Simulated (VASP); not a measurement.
Set up this calculation in VASP 6.6.1, as the native input.

```
Task                   : single point
Functional             : revPBE
Potentials or basis    : VASP PAW PBE potentials, release 64 (K_sv, P, Na_pv, Pb_d)
Cutoff                 : 520 eV
k mesh                 : 3 × 3 × 3, shifted
Occupations            : fermi-dirac, width 0.1 eV
Spin                   : no spin polarisation
Dipole correction      : no
Further INCAR settings : ALGO = Fast; EDIFF = 1e-06; NBANDS = 61
```

The structure of K2NaP2Pb lies in POSCAR:

```
K2NaP2Pb
1.0
    0.0405449200      0.0128614600      6.6707289900
    6.7705648800      0.0103927700      0.0406761500
    3.3766528800      7.5809688700     -3.3005724500
K P Na Pb
4 4 2 2
Direct
    0.8451460000      0.3753090000      0.6488500000
    0.2004940000      0.5736780000      0.3755110000
    0.6702360000      0.0713520000      0.3369850000
    0.3078480000      0.9606230000      0.6314500000
    0.5885070000      0.6023710000      0.1878460000
    0.4086770000      0.4005100000      0.7952330000
    0.8964950000      0.8058030000      0.8027340000
    0.1080770000      0.2050810000      0.1920510000
    0.2434110000      0.0123750000      0.0074070000
    0.7368520000      0.0098690000      0.0129600000
    0.7612160000      0.5237500000      0.0022010000
    0.3137300000      0.5046730000      0.0264900000
```

The cell was built by a generator and needn't be a form met in nature.

These files were run (other wordings do the same):

INCAR

```
SYSTEM = K2NaP2Pb
PREC = Accurate
ENCUT = 520
EDIFF = 1E-6
ISMEAR = -1
SIGMA = 0.1
LREAL = .FALSE.
LASPH = .TRUE.
NELM = 100
ALGO = Fast
ISIF = 2
LWAVE = .FALSE.
LCHARG = .FALSE.
GGA = RE
NBANDS = 61
```

KPOINTS

```
Automatic mesh
0
Gamma
  3 3 3
  0 0.5 0.5
```

Potentials or basis: VASP PAW PBE potentials, release 64 (K_sv, P, Na_pv, Pb_d).

Launch:

```console
$ cat potpaw_PBE.64/K_sv/POTCAR potpaw_PBE.64/P/POTCAR potpaw_PBE.64/Na_pv/POTCAR potpaw_PBE.64/Pb_d/POTCAR > POTCAR
$ mpirun -np 1 vasp_std > vasp.out
```

Results of the run:

| Quantity | Value |
| --- | --- |
| Pressure | 7.0 GPa |
| Largest force | 8.637 eV/Å |
| Band gap on the k mesh | none (metal or under the smearing width) |

Caveat: the PAW data sets were made with another functional, which shifts forces and pressure a little.

Wall time 21 min on 1 thread of Intel(R) Xeon(R) Platinum 8259CL CPU @ 2.50GHz (Skylake/Cascade Lake), on a shared host, peak memory 0.58 GiB.
